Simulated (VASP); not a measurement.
VASP ran on this input.

File KPOINTS:
```
Automatic mesh
0
Gamma
6 6 6
0 0 0
```

**INCAR**
```
! general
SYSTEM = CaB6
PREC   = Accurate
ENCUT  = 400
LREAL  = .False.
LASPH  = .True.

! electronic loop
EDIFF  = 1E-6
NELM   = 100
ALGO   = Normal

! smearing
ISMEAR = -1
SIGMA  = 0.1

! functional
GGA    = PE

! ions
ISIF   = 2

! output
LWAVE  = .False.
LCHARG = .False.
```

**POSCAR**
```
CaB6
1
    4.1384400000     0.0000000000     0.0000000000
    0.0000000000     4.1384400000     0.0000000000
    0.0000000000     0.0000000000     4.1384400000
Ca B
1 6
Direct
  0.0065670000  -0.0031860000  -0.0040620000
  0.2020580000   0.4902510000   0.4991500000
  0.8008160000   0.5040330000   0.4983740000
  0.5020410000   0.2047790000   0.4958730000
  0.4971890000   0.7974190000   0.5083870000
  0.4952660000   0.4987110000   0.1985900000
  0.4960630000   0.5079920000   0.8036880000
```

POTCAR, in this order: Ca_sv B (PBE.64 set). Program: vasp_std.

Translate this PBE calculation to the unnamed code.

One equivalent input (not run):
Unnamed-code input:
```yaml
crystal:
  lattice:
    - [4.1384400, 0.0000000, 0.0000000]
    - [0.0000000, 4.1384400, 0.0000000]
    - [0.0000000, 0.0000000, 4.1384400]
  atoms:
    - { symbol: Ca, position: [0.0065670, -0.0031860, -0.0040620] }
    - { symbol: B, position: [0.2020580, 0.4902510, 0.4991500] }
    - { symbol: B, position: [0.8008160, 0.5040330, 0.4983740] }
    - { symbol: B, position: [0.5020410, 0.2047790, 0.4958730] }
    - { symbol: B, position: [0.4971890, 0.7974190, 0.5083870] }
    - { symbol: B, position: [0.4952660, 0.4987110, 0.1985900] }
    - { symbol: B, position: [0.4960630, 0.5079920, 0.8036880] }
kpoints:
  mp_grid: { grid: [6, 6, 6] }
hamiltonian:
  xc: pbe
  pseudopotentials: { kind: paw }
scf:
  occupations: { method: fermi_dirac, width: 0.1 }
  max_iter: 100
output: { forces: true, stress: true, eigenvalues: true }
```
The two are equivalent in intent, not identical: each code has its own PAW files, so the cut-off isn't converted (ENCUT is set for VASP's; basis.ecutwfc is left out, and the unnamed code then takes the one that its files recommend); the unnamed code stops its SCF on the density residual and VASP on the energy change (EDIFF).

The structure comes from a computed database's CaB6 entry; how it stands against other phases isn't given here. The cell was not relaxed at this level, atoms are displaced from their ideal sites.
